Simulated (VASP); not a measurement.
Computed with PBEsol GGA, VASP's PBE PAW potentials (set 64) (plane waves; VASP).

VASP ran on this input.

**INCAR**
```
! general
SYSTEM   =  BaTiO3
PREC     =  Accurate
ENCUT    =  520
LREAL    =  F
LASPH    =  T

! electronic loop
EDIFF    =  1E-6
NELM     =  100
ALGO     =  Normal
LMAXMIX  =  4

! smearing
ISMEAR   =  0
SIGMA    =  0.05

! functional
GGA      =  PS

! ions
IBRION   =  2
NSW      =  60
ISIF     =  3
EDIFFG   =  -0.02

! output
LWAVE    =  F
LCHARG   =  F
```

POSCAR:
```
BaTiO3
1
    3.9553645232     0.0000000000     0.0000000000
    0.0000000000     2.8479842581     2.8600176337
    0.0000000000    -2.8479842581     2.8600176337
Ba Ti O
1 1 3
Direct
  0.0000000000   0.0037729021   0.0037729021
  0.5000000000   0.5191061563   0.5191061563
  0.5000000000   0.9788768325   0.4905991796
  0.5000000000   0.4905991796   0.9788768325
  0.0000000000   0.4875349296   0.4875349296
```

File KPOINTS:
```
Automatic mesh
0
Gamma
5 5 5
0 0 0
```

POTCAR, in this order: Ba_sv Ti_sv O (PBE.64 set). Program: vasp_std.

Output

File OSZICAR:
```
       N       E                     dE             d eps       ncg     rms          rms(c)
DAV:   1     0.454965509908E+03    0.45497E+03   -0.21363E+04  1296   0.180E+03
DAV:   2    -0.536453806419E+01   -0.46033E+03   -0.45325E+03  1632   0.490E+02
DAV:   3    -0.499657295800E+02   -0.44601E+02   -0.44549E+02  1904   0.145E+02
DAV:   4    -0.519097371917E+02   -0.19440E+01   -0.19429E+01  1872   0.277E+01
DAV:   5    -0.519705808713E+02   -0.60844E-01   -0.60841E-01  1776   0.373E+00    0.241E+01
DAV:   6    -0.422073333894E+02    0.97632E+01   -0.69879E+01  2112   0.780E+01    0.103E+01
DAV:   7    -0.421701807799E+02    0.37153E-01   -0.11568E+01  1720   0.254E+01    0.705E+00
DAV:   8    -0.420079353277E+02    0.16225E+00   -0.13295E+00  1792   0.116E+01    0.239E+00
DAV:   9    -0.420169903431E+02   -0.90550E-02   -0.19364E-01  1608   0.322E+00    0.104E+00
DAV:  10    -0.420092795958E+02    0.77107E-02   -0.80262E-02  1776   0.260E+00    0.501E-01
DAV:  11    -0.420070124190E+02    0.22672E-02   -0.20025E-02  1936   0.106E+00    0.120E-01
DAV:  12    -0.420068660545E+02    0.14636E-03   -0.31413E-03  1640   0.539E-01    0.700E-02
DAV:  13    -0.420068338755E+02    0.32179E-04   -0.16639E-04  1808   0.101E-01    0.262E-02
DAV:  14    -0.420068278022E+02    0.60733E-05   -0.35732E-05  1728   0.354E-02    0.131E-02
DAV:  15    -0.420068286693E+02   -0.86710E-06   -0.21845E-06  1040   0.118E-02
   1 F= -.42006829E+02 E0= -.42006829E+02  d E =-.420068E+02
       N       E                     dE             d eps       ncg     rms          rms(c)
DAV:   1    -0.420068272182E+02    0.58406E-06   -0.71269E-02  1528   0.340E+00    0.106E-01
DAV:   2    -0.420071259036E+02   -0.29869E-03   -0.55851E-03  1440   0.595E-01    0.807E-02
DAV:   3    -0.420070918408E+02    0.34063E-04   -0.39508E-04  1856   0.152E-01    0.383E-02
DAV:   4    -0.420070763080E+02    0.15533E-04   -0.74457E-05  1944   0.801E-02    0.217E-02
DAV:   5    -0.420070763114E+02   -0.34611E-08   -0.12439E-05  1840   0.288E-02    0.982E-03
DAV:   6    -0.420070769183E+02   -0.60688E-06   -0.11318E-06   872   0.854E-03
   2 F= -.42007077E+02 E0= -.42007077E+02  d E =-.248249E-03
       N       E                     dE             d eps       ncg     rms          rms(c)
DAV:   1    -0.420068025118E+02    0.27380E-03   -0.98364E-02  1520   0.400E+00    0.123E-01
DAV:   2    -0.420072205590E+02   -0.41805E-03   -0.76937E-03  1408   0.697E-01    0.931E-02
DAV:   3    -0.420071743683E+02    0.46191E-04   -0.54147E-04  1864   0.177E-01    0.438E-02
DAV:   4    -0.420071537564E+02    0.20612E-04   -0.10149E-04  1992   0.932E-02    0.254E-02
DAV:   5    -0.420071537662E+02   -0.98066E-08   -0.16612E-05  1832   0.333E-02    0.117E-02
DAV:   6    -0.420071545941E+02   -0.82795E-06   -0.17866E-06  1072   0.103E-02
   3 F= -.42007155E+02 E0= -.42007155E+02  d E =-.325925E-03
       N       E                     dE             d eps       ncg     rms          rms(c)
DAV:   1    -0.420086001683E+02   -0.14464E-02   -0.72979E-02  1560   0.317E+00    0.321E-01
DAV:   2    -0.420074583781E+02    0.11418E-02   -0.70987E-03  1408   0.785E-01    0.130E-01
DAV:   3    -0.420072148657E+02    0.24351E-03   -0.19925E-03  1696   0.278E-01    0.539E-02
DAV:   4    -0.420071775852E+02    0.37281E-04   -0.39983E-04  2088   0.152E-01    0.345E-02
DAV:   5    -0.420071854139E+02   -0.78287E-05   -0.50669E-05  1888   0.582E-02    0.184E-02
DAV:   6    -0.420071930228E+02   -0.76089E-05   -0.29817E-05  2144   0.323E-02    0.121E-02
DAV:   7    -0.420071955548E+02   -0.25320E-05   -0.41444E-06  1552   0.157E-02    0.305E-03
DAV:   8    -0.420071959820E+02   -0.42717E-06   -0.34999E-07   728   0.475E-03
   4 F= -.42007196E+02 E0= -.42007196E+02  d E =-.413879E-04
```

OUTCAR:
```
------------------------ aborting loop because EDIFF is reached ----------------------------------------
  FORCE on cell =-STRESS in cart. coord.  units (eV):
  Direction    XX          YY          ZZ          XY          YZ          ZX
  --------------------------------------------------------------------------------------
  Total        0.0921956      0.0774460      0.0348390      0.0000000      0.0000000      0.0000000
  in kB        2.3006006      1.9325475      0.8693549      0.0000000      0.0000000      0.0000000
  external PRESSURE =       1.7008343 kB  Pullay stress =       0.0000000 kB
  volume of cell :       64.21
      direct lattice vectors                 reciprocal lattice vectors
     3.956737713  0.000000000  0.000000000     0.252733457  0.000000000  0.000000000
     0.000000000  2.841761672  2.855120798     0.000000000  0.175947197  0.175123939
     0.000000000 -2.841761672  2.855120798     0.000000000 -0.175947197  0.175123939
 POSITION                                       TOTAL-FORCE (eV/Angst)
 -----------------------------------------------------------------------------------
      0.00000      0.00000      0.02325         0.000000      0.000000     -0.018752
      1.97837      0.00000      2.95705         0.000000      0.000000     -0.003191
      1.97837      1.39111      4.19867         0.000000     -0.001105      0.003356
      1.97837     -1.39111      4.19867         0.000000      0.001105      0.003356
      0.00000      0.00000      2.78313         0.000000      0.000000      0.015232
 -----------------------------------------------------------------------------------
    total drift:                                0.000000      0.000000     -0.000027
  FREE ENERGIE OF THE ION-ELECTRON SYSTEM (eV)
  ---------------------------------------------------
  free  energy   TOTEN  =       -42.0071959820 eV

  energy  without entropy=      -42.0071959820  energy(sigma->0) =      -42.00719598

 reached required accuracy - stopping structural energy minimisation
```
(Selected blocks of OUTCAR.)

CONTCAR:
```
BaTiO3
   1.00000000000000
     3.9567377127365413    0.0000000000000000    0.0000000000000000
     0.0000000000000000    2.8417616721480465    2.8551207977922797
     0.0000000000000000   -2.8417616721480465    2.8551207977922797
  Ba              Ti              O
     1     1     3
Direct
     0.0000000000000000    0.0040722076571818    0.0040722076571818
     0.5000000000000000    0.5178496495141401    0.5178496495141401
     0.5000000000000000    0.9800500620773411    0.4905255947410239
     0.5000000000000000    0.4905255947410239    0.9800500620773411
     0.0000000000000000    0.4873924861103124    0.4873924861103124
```

File OUTCAR:
```
 val. band max:        3.5277060458   @ k =   0.4000   0.4000   0.4000

 cond. band min:       5.7885948360   @ k =   0.0000   0.0000   0.0000


 Fermi energy:         3.8946534148

 k-point     1 :       0.0000    0.0000    0.0000
  band No.  band energies     occupation
      1     -52.4431      2.00000
      2     -28.8249      2.00000
      3     -28.8198      2.00000
      4     -28.7717      2.00000
      5     -21.1192      2.00000
      6     -13.1277      2.00000
      7     -12.4636      2.00000
      8     -12.4176      2.00000
      9      -6.3103      2.00000
     10      -6.3081      2.00000
     11      -6.2689      2.00000
     12       1.3650      2.00000
     13       1.3674      2.00000
     14       1.4049      2.00000
     15       2.2707      2.00000
     16       2.3356      2.00000
     17       2.5269      2.00000
     18       3.1749      2.00000
     19       3.1991      2.00000
     20       3.2899      2.00000
     21       5.7886      0.00000
     22       6.0011      0.00000
     23       6.0640      0.00000
     24       8.0605      0.00000

 k-point     2 :       0.2000    0.0000    0.0000
  band No.  band energies     occupation
      1     -52.4427      2.00000
      2     -28.8241      2.00000
      3     -28.8189      2.00000
      4     -28.7933      2.00000
      5     -21.0743      2.00000
      6     -13.1669      2.00000
      7     -12.4486      2.00000
      8     -12.3630      2.00000
      9      -6.2493      2.00000
     10      -6.2437      2.00000
     11      -6.1401      2.00000
     12       0.7671      2.00000
     13       1.2467      2.00000
     14       1.2726      2.00000
     15       1.9224      2.00000
     16       1.9282      2.00000
     17       2.2834      2.00000
     18       2.4911      2.00000
     19       3.0325      2.00000
     20       3.1447      2.00000
     21       6.0511      0.00000
     22       6.3608      0.00000
     23       6.4335      0.00000
     24       8.0893      0.00000
...
```

Unless said otherwise, spin-orbit coupling is left out, though it shifts the bands of the heavy elements here.

The structure comes from a computed database's BaTiO3 entry (Amm2); how it stands against other phases isn't given here. This run relaxes it. Symmetry was kept, so distortions that lower it aren't found. The start is the result of an earlier pass. The band edges are the highest and lowest levels on the 5 × 5 × 5 mesh, which has no points on the zone boundary, so the gap between them can be wider than the true gap at this level.
